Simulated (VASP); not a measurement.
VASP runs on KCu4Se3 (space group P4/mmm) share one base input (LDA (Ceperley-Alder, Perdew-Zunger), plane waves, VASP's LDA PAW potentials (set 64)) and change the settings named in each case.

**POSCAR**
```
KCu4Se3
19.6506380
  0.2030771724   0.0000000000   0.0000000000
  0.0000000000   0.2030771724   0.0000000000
  0.0000000000   0.0000000000   0.5000000000
K Cu Se
1 4 3
direct
  0.5000000000   0.5000000000   0.5000000000
  0.5000000000   0.0000000000   0.1619900000
  0.5000000000   0.0000000000   0.8380100000
  0.0000000000   0.5000000000   0.1619900000
  0.0000000000   0.5000000000   0.8380100000
  0.0000000000   0.0000000000   0.3019200000
  0.0000000000   0.0000000000   0.6980800000
  0.5000000000   0.5000000000   0.0000000000
```

INCAR:
```
EDIFF=1E-6
ALGO=Normal   # blocked Davidson
PREC=Accurate
LREAL=.False.   # projection in real space or not
LASPH=.True.
SYSTEM=KCu4Se3
ISMEAR=-1   # Fermi-Dirac
NELM=100
ISIF=2
LMAXMIX=4
SIGMA=0.05
LCHARG=.False.
ENCUT=300   # plane-wave cut-off (eV)
LWAVE=.False.
```

### KPOINTS
```
Automatic mesh
0
Gamma
5 5 2
0 0 0
```

POTCAR, in this order: K_sv Cu Se (LDA.64 set). Program: vasp_std.

```csv
change,E (eV/atom),P (GPa),−TS (eV)
base run,-4.4066,-5.95,-0.0319
"GGA = PS, POTCAR K_sv Cu Se (PBE.64 set)",-4.0971,-3.22,-0.0321
"GGA_COMPAT = .FALSE., LNONCOLLINEAR = .TRUE., LSORBIT = .TRUE., MAGMOM = 0.0 0.0 0.0 0.0 0.0 0.0 0.0 0.0 0.0 0.0 0.0 0.0 0.0 0.0 0.0 0.0 0.0 0.0 0.0 0.0 0.0 0.0 0.0 0.0, program vasp_ncl",-4.4175,-5.88,-0.0323
KPOINTS 2×2×1 Γ-centred mesh,___,___,___
"LDAU = .TRUE., LDAUJ = 0 0 0, LDAUL = -1 2 -1, LDAUTYPE = 2, LDAUU = 0 4.0 0",-3.7953,-5.82,-0.0303
```

Task: Fill in the missing entries.

Result: 
- KPOINTS 2×2×1 Γ-centred mesh, E (eV/atom): -4.2283
- KPOINTS 2×2×1 Γ-centred mesh, P (GPa): -4.65
- KPOINTS 2×2×1 Γ-centred mesh, −TS (eV): -0.0262

Energies of different potentials or functionals have different zeros.

The structure comes from a computed database's KCu4Se3 entry (P4/mmm); how it stands against other phases isn't given here. The cell was not relaxed at this level. The electron count is odd and the run is not spin-polarised, which forces a metal.
